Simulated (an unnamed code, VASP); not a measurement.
## Te (dimer Te chain): VASP beside the unnamed code

One calculation is typed for both programs; each brings its own data sets. How far apart do they land? Of the first pair: The structure shown is the start of the unnamed-code relaxation below; VASP solves that cell, so the two are compared at the walk's first step.

Calculated with the unnamed code; plane waves, with VASP 6.6.1 beside it; PBE.

## Step 1: The starting structure

The cell holds 2 atoms: 2 Te. Its edges and angles: a = 7.500 Å, b = 7.500 Å, c = 5.244 Å, α = 90.0°, β = 90.0°, γ = 90.0°. Vacuum lies along a and b. The structure's axis is c.

Coordinates:

```cif
data_structure
_symmetry_space_group_name_H-M 'P 1'
_symmetry_Int_Tables_number 1
_cell_length_a 7.5000
_cell_length_b 7.5000
_cell_length_c 5.2440
_cell_angle_alpha 90.000
_cell_angle_beta 90.000
_cell_angle_gamma 90.000
_cell_volume 294.97
loop_
_atom_site_label
_atom_site_type_symbol
_atom_site_fract_x
_atom_site_fract_y
_atom_site_fract_z
_atom_site_occupancy
Te1 Te 0.50000 0.50000 0.00000 1
Te2 Te 0.50000 0.50000 0.45000 1
```

## Step 2: unnamed code: relaxation, PBE

The unnamed code runs on its default PAW (the set named soft_2) files.

The two programs are compared at the cell with which this relaxation starts, whose forces are those of its first step.

Contents of input.yaml:

```yaml
crystal:
  lattice:
    - [7.5, 0.0, 0.0]
    - [0.0, 7.5, 0.0]
    - [0.0, 0.0, 5.244]
  atoms:
    - { symbol: Te, position: [0.5, 0.5, 0.0] }
    - { symbol: Te, position: [0.5, 0.5, 0.45] }
kpoints:
  mp_grid: { grid: [1, 1, 16] }
scf:
  occupations: { method: fermi_dirac, width: 0.05 }
hamiltonian:
  xc: pbe
relax:
  cell: { fix: [a, b, alpha, beta, gamma] }
  max_steps: 60
```

On the command line:

```sh
$ dft run input.yaml --threads 4 --pin off --max-ram 8192MiB --backend cpu --events-out ev --progress --plain --runs-dir out
```

Numbers of over 12 decimals in the logs are rounded to 6 here.

The program printed:

```text
Engine: dft, x86_64-unknown-linux-gnu
Pseudopotentials: kind: paw
Pseudopotential: Te, paw, valence charge 16, recommended cutoff 420 eV (normal), Te.paw
Functional definition: PBE
  parameter kappa = 0.804
  parameter beta = 0.066725
  exchange = pbe_x(kappa = kappa, mu = beta*pi^2/3)
  correlation = pbe_c(beta = beta)
Crystal: 2 atoms, lattice volume = 294.975 Å³
Basis set: ecut = 420 eV, 5785 PW (Γ), exchange–correlation on 108×108×72 points (8 copies of the dense FFT grid, shifted against one another)
Bands: 20, of which v1, the nominal top of the filled ones, is band 16 counted from 1 (15 counted from 0)
Symmetry: 16 space group operations
Space group: P4/mmm (ITA 123), of the structure as read, at distance tolerance 6.7e-5 Å
k-points: 9 of 16
Non-local potential: Te, projectors of the file, l = 0: 2, l = 1: 2, l = 2: 2, l = 3: 2
PAW form: soft (Blöchl's): semilocal exchange-correlation on the pseudo side does not see the compensation charge
PAW one-centre angular grid: Te, 590 points (default); XC on 64 Gauss nodes
Initial density: superposition of atomic densities (neutral atoms: chi_scale 0, normalization atom), corrected by the library's trained network
Initial wavefunctions: pseudopotential atomic-orbital guess
Functional: x = pbe(κ = 0.804, μ = 0.219515), c = pbe(β = 0.066725)
SCF iter   1: F=—  HF=-13957.902270 eV  |F-HF|=—  |Δ(HF+E_count)|=         —  Δρ=1.17e-3  dr2=1.64e-2  ethr=1.77e-3  ⟨swp⟩=7.7  Hψ=1002  notcnv=0
preconditioner: auto → LDOS  [metal: Δε(μ)=0.334 eV  Ē_g=7.176 eV  σ=0.050 eV  W_gap=0.50  n_scr=38 (ndim 8)  ℏωp=6.8 eV  f_vac=0.668  D(μ)=2.53/eV (n_scr^D=10)  β→1.0]
SCF iter   2: F=—  HF=-13957.905133 eV  |F-HF|=—  |Δ(HF+E_count)|=   2.86e-3  Δρ=8.42e-4  dr2=3.51e-3  ethr=5.12e-5  ⟨swp⟩=3.1  Hψ=455  notcnv=0
SCF iter   3: F=—  HF=-13957.904989 eV  |F-HF|=—  |Δ(HF+E_count)|=   1.45e-4  Δρ=6.71e-4  dr2=2.04e-3  ethr=1.10e-5  ⟨swp⟩=2.6  Hψ=367  notcnv=0
SCF iter   4: F=—  HF=-13957.904379 eV  |F-HF|=—  |Δ(HF+E_count)|=   6.10e-4  Δρ=1.74e-4  dr2=1.76e-4  ethr=6.38e-6  ⟨swp⟩=2.0  Hψ=319  notcnv=0
SCF iter   5: F=—  HF=-13957.904335 eV  |F-HF|=—  |Δ(HF+E_count)|=   4.40e-5  Δρ=4.46e-5  dr2=1.01e-5  ethr=5.51e-7  ⟨swp⟩=2.2  Hψ=325  notcnv=0
SCF iter   6: F=—  HF=-13957.904269 eV  |F-HF|=—  |Δ(HF+E_count)|=   6.60e-5  Δρ=7.64e-6  dr2=2.81e-7  ethr=3.16e-8  ⟨swp⟩=2.0  Hψ=325  notcnv=0
SCF iter   7: F=-13957.904269 eV  HF=-13957.904269 eV  |F-HF|=3.93e-9  |Δ(HF+E_count)|=   5.06e-8  Δρ=1.55e-6  dr2=9.45e-9  ethr=3.13e-10  ⟨swp⟩=5.0  Hψ=697  notcnv=0
SCF 1 converged in 7 iterations: F = -13957.904269 eV  dr2 = 9.45e-9
  greatest PAW one-centre occupation: 0.998 electrons in one spin orbital (limit 2), on the Te atom at site 1 (counted from 0), in its partial waves of l = 2
relax step   1: F+E_penalty+E_count = -13957.90426869 eV  Δ(F+E_penalty+E_count) = +0.000e0 eV  max|allowed force component| = 4.781e0 eV/Å  Δτ_max = 0.0000 Å  P = +3.108 GPa  Ω = 294.975 Å³  fix = [a, b, alpha, beta, gamma]  reactions: a +0.157, b +0.157 GPa  (7 SCF iters, dr2 threshold 1.00e-7 eV, accepted)
[...]
relax step   6: F+E_penalty+E_count = -13958.61940661 eV  Δ(F+E_penalty+E_count) = -4.135e-3 eV  max|allowed force component| = 2.946e-1 eV/Å  Δτ_max = 0.0116 Å  P = +0.035 GPa  Ω = 313.493 Å³  energy of the carried Pulay correction = -6.768e-4 eV  fix = [a, b, alpha, beta, gamma]  reactions: a +0.163, b +0.163 GPa  (5 SCF iters, dr2 threshold 2.00e-7 eV, accepted)
[...]
relax step   7: F+E_penalty+E_count = -13958.62975026 eV  Δ(F+E_penalty+E_count) = -1.034e-2 eV  max|allowed force component| = 6.990e-2 eV/Å  Δτ_max = 0.0276 Å  P = +0.071 GPa  Ω = 314.733 Å³  energy of the carried Pulay correction = -7.207e-4 eV  fix = [a, b, alpha, beta, gamma]  reactions: a +0.162, b +0.162 GPa  (6 SCF iters, dr2 threshold 2.00e-7 eV, accepted)
[...]
relax step   8: F+E_penalty+E_count = -13958.63006444 eV  Δ(F+E_penalty+E_count) = -3.142e-4 eV  max|allowed force component| = 3.263e-2 eV/Å  Δτ_max = 0.0024 Å  P = +0.092 GPa  Ω = 314.632 Å³  energy of the carried Pulay correction = -7.171e-4 eV  fix = [a, b, alpha, beta, gamma]  reactions: a +0.162, b +0.162 GPa  (4 SCF iters, dr2 threshold 2.00e-7 eV, accepted)
[...]
relax step   9: F+E_penalty+E_count = -13958.63014765 eV  Δ(F+E_penalty+E_count) = -8.321e-5 eV  max|allowed force component| = 1.640e-3 eV/Å  Δτ_max = 0.0022 Å  P = +0.109 GPa  Ω = 314.575 Å³  energy of the carried Pulay correction = -7.151e-4 eV  fix = [a, b, alpha, beta, gamma]  reactions: a +0.162, b +0.162 GPa  (5 SCF iters, dr2 threshold 6.65e-8 eV, accepted)
[...]
relax step  10: F+E_penalty+E_count = -13958.63082083 eV  Δ(F+E_penalty+E_count) = -6.732e-4 eV  max|allowed force component| = 2.289e-3 eV/Å  Δτ_max = 0.0000 Å  P = +0.107 GPa  Ω = 314.575 Å³  fix = [a, b, alpha, beta, gamma]  reactions: a +0.160, b +0.160 GPa  stress off target by 4.71e-4 GPa on what of the cell is left free  SCF on the basis re-selected at this cell (its energy is not comparable with the rows above)  (7 SCF iters)
basis re-selected at this cell: Δ(F+E_penalty+E_count) = -6.732e-4 eV, ΔP = -0.001 GPa vs the last step (what re-selecting the basis moved, of the pressure what is left beyond the Pulay correction that the steps carried, after the strain that the cell walked since its last selection, with what the two solves' SCF thresholds leave and, on support functions, any second-order correction that the steps lacked; it is no measure of the basis error at this ecutwfc). The dense FFT grid was sized anew with the basis: this SCF ran on 54×54×40 points, the steps before it on 54×54×36, so part of this shift can come from that change (see relax.cell in the input reference). [rest of the remark cut]
SCF converged after 7 iterations
Free energy (F): -13958.630821 eV
Harris-Foulkes:  -13958.630821 eV  (|F-HF|=9.09e-12)
Internal energy: -13958.612040 eV  (E = F + TS)
E sigma→0 (E₀):  -13958.621431 eV
Entropy (-TS):   -0.018780 eV (-9.390 meV/atom)
Fermi energy:    -2.262720 eV
--- Per-component energies (eV) ---
  E_band       = -862.554375
  E_kinetic    = 358.646750
  E_local      = -6309.736361  (includes V_loc(G=0)·N_el)
  E_nonlocal   = -620.536993
  E_hartree    = 3336.645679
  E_xc         = -246.056688
  E_vxc        = -204.622206  (∫ρ·V_xc dr)
  E_paw        = -9324.445207  (= ΣΔE_a)
  E_vpaw       = -759.596651  (= ΣTr[D̂ρ^β])
  E_aug_tail   = -0.000379  (compensation charges beyond the density's cutoff)
  E_ewald      = -1153.128842
  E_smearing   = -0.018780  (= −TS)
  E_closure    = 0.000000  (closes the sum)
  Σ components = -13958.630821   (vs F -13958.630821, Δ=0.00e0)
--- Forces (eV/Å), atoms counted from 1 ---
  atom   1  Te     0.00000000     0.00000000     0.00228859
  atom   2  Te     0.00000000    -0.00000000    -0.00228859
  max |Σ_I F_I| component: 4.34e-19 eV/Å
--- Stress (GPa, compression-positive) ---
        0.160493       0.000000       0.000000
        0.000000       0.160493       0.000000
        0.000000       0.000000       0.000471
  P = ⅓ Tr σ = 0.1072 GPa (1.072 kbar)
--- Relaxed structure (9 steps of the walk, 9 accepted, 1 SCFs on fresh bases) ---
  F+E_penalty+E_count = -13958.63082083 eV   max|allowed force component| = 2.289e-3 eV/Å   (the final SCF, on the basis selected at the relaxed cell)
  cell:  # Å, volume = 314.5754 Å³
    - [7.5, 0.0, 0.0]
    - [0.0, 7.5, 0.0]
    - [0.0, 0.0, 5.592452]
  atoms:
    - { symbol: Te, position: [0.5, 0.5, -0.037122] }
    - { symbol: Te, position: [0.5, 0.5, 0.487122] }
```

Wall time 11 s (4 threads of AMD EPYC 7R43 (Zen 3), shared host).

Reading the cycles: dr2 is the Hartree energy of the density residual (eV), the measure of convergence; HF is the Harris–Foulkes estimate of the energy, which meets the free energy F at convergence.

## Step 3: VASP: single point, PBE, start cell, pair 1

The same cell, functional, mesh and smearing now go to VASP, with its own data sets.

Lines of VASP's logs that name or quote its potential files are left out.

Contents of INCAR:

```
SYSTEM = Te
PREC = Accurate
ENCUT = 400
EDIFF = 1E-06
NELM = 120
ISMEAR = -1
SIGMA = 0.05
LREAL = .FALSE.
ALGO = Normal
GGA = PE
NBANDS = 12
LORBIT = 11
LWAVE = .FALSE.
LCHARG = .FALSE.
ISIF = 2
LASPH = .TRUE.
GGA_COMPAT = .FALSE.
KPAR = 2
```

Contents of POSCAR:

```
Te
1.0
    7.5000000000      0.0000000000      0.0000000000
    0.0000000000      7.5000000000      0.0000000000
    0.0000000000      0.0000000000      5.2440000000
Te
2
Direct
    0.5000000000      0.5000000000      0.0000000000
    0.5000000000      0.5000000000      0.4500000000
```

Contents of KPOINTS:

```
Automatic mesh
0
Gamma
1 1 16
0 0 0
```

PAW data sets: Te (PBE family, release 64).

On the command line:

```sh
$ mpirun -np 2 vasp_std
```

The program printed:

```text
[banner, memory and clock lines left out]
running    2 mpi-ranks, on    1 nodes
 distrk:  each k-point on    1 cores,    2 groups
 distr:  one band on    1 cores,    1 groups

 POSCAR found type information on POSCAR Te
 POSCAR found :  1 types and       2 ions
 LDA part: xc-table for (Slater+PW92), standard interpolation
 POSCAR, INCAR and KPOINTS ok, starting setup
 FFT: planning ... GRIDC
 FFT: planning ... GRID_SOFT
 FFT: planning ... GRID
 WAVECAR not read
 entering main loop
       N       E                     dE             d eps       ncg     rms          rms(c)
DAV:   1     0.621740719903E+02    0.62174E+02   -0.30174E+03   216   0.530E+02
DAV:   2     0.137495500659E+01   -0.60799E+02   -0.57655E+02   320   0.965E+01
DAV:   3    -0.415239716461E+01   -0.55274E+01   -0.54042E+01   280   0.362E+01
DAV:   4    -0.430817773287E+01   -0.15578E+00   -0.15562E+00   252   0.765E+00
DAV:   5    -0.431542366554E+01   -0.72459E-02   -0.72458E-02   336   0.178E+00    0.120E+01
DAV:   6    -0.427677170524E+01    0.38652E-01   -0.32247E-02   248   0.838E-01    0.698E+00
DAV:   7    -0.425897000240E+01    0.17802E-01   -0.54852E-02   248   0.108E+00    0.385E-01
DAV:   8    -0.425877810084E+01    0.19190E-03   -0.18568E-03   244   0.284E-01    0.697E-02
DAV:   9    -0.425887770467E+01   -0.99604E-04   -0.95478E-05   236   0.655E-02    0.386E-02
DAV:  10    -0.425918267810E+01   -0.30497E-03   -0.64809E-05   224   0.497E-02    0.157E-02
DAV:  11    -0.425938537505E+01   -0.20270E-03   -0.30604E-05   232   0.308E-02    0.141E-02
DAV:  12    -0.425950344736E+01   -0.11807E-03   -0.18748E-05   252   0.233E-02    0.306E-03
DAV:  13    -0.425952384957E+01   -0.20402E-04   -0.28707E-06   272   0.926E-03    0.177E-03
DAV:  14    -0.425953229047E+01   -0.84409E-05   -0.65292E-07   232   0.387E-03    0.212E-03
DAV:  15    -0.425953351089E+01   -0.12204E-05   -0.90121E-08   248   0.136E-03    0.967E-04
DAV:  16    -0.425953374113E+01   -0.23024E-06   -0.25817E-08   216   0.752E-04
   1 F= -.42595337E+01 E0= -.42506154E+01  d E =-.178368E-01
```

Parts of OUTCAR (step 3):

```text
ion  position               nearest neighbor table
   1  0.500  0.500  0.000-   2 2.36   2 2.88
   2  0.500  0.500  0.450-   1 2.36   1 2.88

  LATTYP: Found a simple tetragonal cell.
 ALAT       =     7.5000000000
 C/A-ratio  =     0.6992000000

 Subroutine GETGRP returns: Found 16 space group operations
 (whereof  8 operations were pure point group operations)

The static configuration has the point symmetry C_4v.
 The point group associated with its full space group is D_4h.

 Found      9 irreducible k-points:

   k-points           NKPTS =      9   k-points in BZ     NKDIM =      9   number of bands    NBANDS=     12

   dimension x,y,z NGX =    50 NGY =   50 NGZ =   36
   dimension x,y,z NGXF=   100 NGYF=  100 NGZF=   72

   ENCUT  =  400.0 eV  29.40 Ry    5.42 a.u.  12.23 12.23  8.55*2*pi/ulx,y,z

   NELECT =      12.0000    total number of electrons

 k-points in reciprocal lattice and weights: Automatic mesh
   0.00000000  0.00000000  0.00000000       0.062
   0.00000000  0.00000000  0.06250000       0.125
   0.00000000  0.00000000  0.12500000       0.125
   0.00000000  0.00000000  0.18750000       0.125
   0.00000000  0.00000000  0.25000000       0.125
   0.00000000  0.00000000  0.31250000       0.125
   0.00000000  0.00000000  0.37500000       0.125
   0.00000000  0.00000000  0.43750000       0.125
   0.00000000  0.00000000  0.50000000       0.062

 average (electrostatic) potential at core
       1 -96.8523       2 -96.8523

 E-fermi :  -2.3364

 k-point     1 :       0.0000    0.0000    0.0000
  band No.  band energies     occupation
      1     -15.7074      2.00000
      2     -10.1652      2.00000
      3      -8.0834      2.00000
      4      -5.5067      2.00000
      5      -5.5067      2.00000
      6      -1.4342      0.00000
      7      -1.4342      0.00000
      8       0.7778      0.00000
      9       2.2291      0.00000
     10       3.2954      0.00000
    ...

 k-point     2 :       0.0000    0.0000    0.0625
  band No.  band energies     occupation
      1     -15.6920      2.00000
      2     -10.3636      2.00000
      3      -7.8322      2.00000
      4      -5.4871      2.00000
      5      -5.4871      2.00000
      6      -1.5092      0.00000
      7      -1.5092      0.00000
      8       0.7981      0.00000
      9       2.2497      0.00000
     10       3.3152      0.00000
    ...

 k-point     3 :       0.0000    0.0000    0.1250
  band No.  band energies     occupation
      1     -15.6467      2.00000
      2     -10.7928      2.00000
      3      -7.2448      2.00000
      4      -5.4287      2.00000
      5      -5.4287      2.00000
      6      -1.7143      0.00001
      7      -1.7143      0.00001
      8       0.8588      0.00000
      9       2.3115      0.00000
     10       3.3743      0.00000
    ...

  Total        0.2817959      0.2817959     16.8865321      0.0000000      0.0000000     -0.0000000
  in kB        1.5305943      1.5305943     91.7203793      0.0000000      0.0000000     -0.0000000
  external PRESSURE =      31.5938560 kB  Pullay stress =       0.0000000 kB

  energy-cutoff  :      400.00
  volume of cell :      294.97
      direct lattice vectors                 reciprocal lattice vectors
     7.500000000  0.000000000  0.000000000     0.133333333  0.000000000  0.000000000
     0.000000000  7.500000000  0.000000000     0.000000000  0.133333333  0.000000000
     0.000000000  0.000000000  5.244000000     0.000000000  0.000000000  0.190694127

 POSITION                                       TOTAL-FORCE (eV/Angst)
 -----------------------------------------------------------------------------------
      3.75000      3.75000      0.00000         0.000000      0.000000     -4.943802
      3.75000      3.75000      2.35980        -0.000000      0.000000      4.943802
 -----------------------------------------------------------------------------------
    total drift:                                0.000000     -0.000000     -0.000015

  FREE ENERGIE OF THE ION-ELECTRON SYSTEM (eV)
  ---------------------------------------------------
  free  energy   TOTEN  =        -4.2595337411 eV

  energy  without entropy=       -4.2416969810  energy(sigma->0) =       -4.25061536

 total charge
# of ion       s       p       d       tot
------------------------------------------
    1        1.420   1.973   0.068   3.461
    2        1.420   1.973   0.068   3.461
--------------------------------------------------
tot          2.840   3.946   0.137   6.923

[... 3 further parts left out ...]
```

## Step 4: Comparison

Known differences besides the potentials themselves: the data sets hold 32 valence electrons in the unnamed code (on its default PAW (the set named soft_2) files) and 12 in VASP; the cutoff is 420 eV in the unnamed code and 400 eV in VASP. Total energies have different zeros and are not compared.

Forces (eV/Å; atoms numbered as in POSCAR):

```
atom       unnamed x, y, z          VASP x, y, z
 Te1  0.000, 0.000, -4.781  0.000, 0.000, -4.944
 Te2   0.000, 0.000, 4.781   0.000, 0.000, 4.944
```

The forces differ by 94 meV/Å r.m.s., which is 3.3 % of the r.m.s. force of 2.854 eV/Å (both taken over all components).

## Step 5: unnamed code: relaxation, PBE

This run makes the geometry at which the two programs are then compared. The cell compared in this pair holds 314.58 Å³, against 294.97 Å³ for the pair before.

The structure compared here is the end of the unnamed-code relaxation.

This is the run of step 2 again, met here at its other cell.

## Step 6: VASP: single point, PBE, cell relaxed in part, pair 2

The same cell, functional, mesh and smearing now go to VASP, with its own data sets.

INCAR, as its differences from that of step 3:

```diff
@@ -2,3 +2,3 @@
 PREC = Accurate
-ENCUT = 400
+ENCUT = 500
 EDIFF = 1E-06
```

Contents of POSCAR:

```
Te
1.0
    7.5000000000      0.0000000000      0.0000000000
    0.0000000000      7.5000000000      0.0000000000
    0.0000000000      0.0000000000      5.5924515986
Te
2
Direct
    0.5000000000      0.5000000000      0.9628783853
    0.5000000000      0.5000000000      0.4871216147
```

KPOINTS is that of step 3.

On the command line:

```sh
$ mpirun -np 2 vasp_std
```

The program printed:

```text
[... set-up lines as in an earlier step ...]
 entering main loop
       N       E                     dE             d eps       ncg     rms          rms(c)
DAV:   1     0.667080850304E+02    0.66708E+02   -0.32194E+03   216   0.616E+02
DAV:   2     0.256741314551E+01   -0.64141E+02   -0.61297E+02   348   0.102E+02
DAV:   3    -0.478728323166E+01   -0.73547E+01   -0.72864E+01   272   0.402E+01
DAV:   4    -0.499971456316E+01   -0.21243E+00   -0.21199E+00   264   0.846E+00
[...]
DAV:  13    -0.500564937608E+01   -0.70006E-05   -0.53188E-07   244   0.408E-03    0.989E-04
DAV:  14    -0.500565814608E+01   -0.87700E-05   -0.96928E-07   208   0.444E-03    0.120E-03
DAV:  15    -0.500565841480E+01   -0.26873E-06   -0.33385E-08   228   0.953E-04
   1 F= -.50056584E+01 E0= -.49962653E+01  d E =-.187862E-01
```

Parts of OUTCAR (step 6):

```text
  Total        0.3137396      0.3137396      0.0169696      0.0000000      0.0000000      0.0000000
  in kB        1.5979203      1.5979203      0.0864288      0.0000000      0.0000000      0.0000000
  external PRESSURE =       1.0940898 kB  Pullay stress =       0.0000000 kB

 POSITION                                       TOTAL-FORCE (eV/Angst)
 -----------------------------------------------------------------------------------
      3.75000      3.75000      5.38485         0.000000     -0.000000      0.028804
      3.75000      3.75000      2.72420         0.000000      0.000000     -0.028804
 -----------------------------------------------------------------------------------
    total drift:                               -0.000000     -0.000000      0.000001

  FREE ENERGIE OF THE ION-ELECTRON SYSTEM (eV)
  ---------------------------------------------------
  free  energy   TOTEN  =        -5.0056584148 eV

  energy  without entropy=       -4.9868722327  energy(sigma->0) =       -4.99626532

[... 1 part as in an earlier step ...]

[... 2 further parts left out ...]
[key lines of the parts left out:]
E-fermi :  -2.8696
```

## Step 7: Comparison

What differs besides the data sets and the points named for the pairs above, as far as they apply: the data sets hold 32 valence electrons in the unnamed code (on its default PAW (the set named soft_2) files) and 12 in VASP; the cutoff is 420 eV in the unnamed code and 500 eV in VASP; the unnamed code's pressure holds a Pulay correction, VASP's none. Total energies have different zeros and are not compared.

Compared:

```
      quantity  unnamed  VASP  difference
pressure (GPa)    0.11  0.11        0.00
```

The largest component of a force difference here is 27 meV/Å.

## Step 8: Results

- r.m.s. force difference (single point, PBE, start cell, pair 1): 3.3 % of the r.m.s. force
- r.m.s. force difference (single point, PBE, cell relaxed in part, pair 2): 15 meV/Å

What this shows: The r.m.s. force difference is 15 meV/Å (single point, PBE, cell relaxed in part, pair 2), beyond the 12 meV/Å picked in this series as the mark of a large difference. The data sets hold unlike numbers of valence electrons (32 in the unnamed code and 12 in VASP), so part of the differences may come from the potentials. What causes the difference of the single point, PBE, start cell, pair 1 pair stays open here. What causes the difference of the single point, PBE, cell relaxed in part, pair 2 pair stays open here. Such differences can come from data sets, numerical settings and the points named under the comparisons, not from the functional's error against experiment.

[Lines on the potential files, build, host, timing and source positions are cut from VASP's logs without a mark.]

[Logs are printed without paths, hosts, clocks, repeated set-up lines and the standing remarks that a program may print on its own settings, such as how far it seeks lower states.]

[Hosts, paths, dates, database ids (printed as entryN), source tags and the programs' standing remarks are cut or masked in the printed files.]

[VASP runs that did not converge can be left out without a line of their own.]
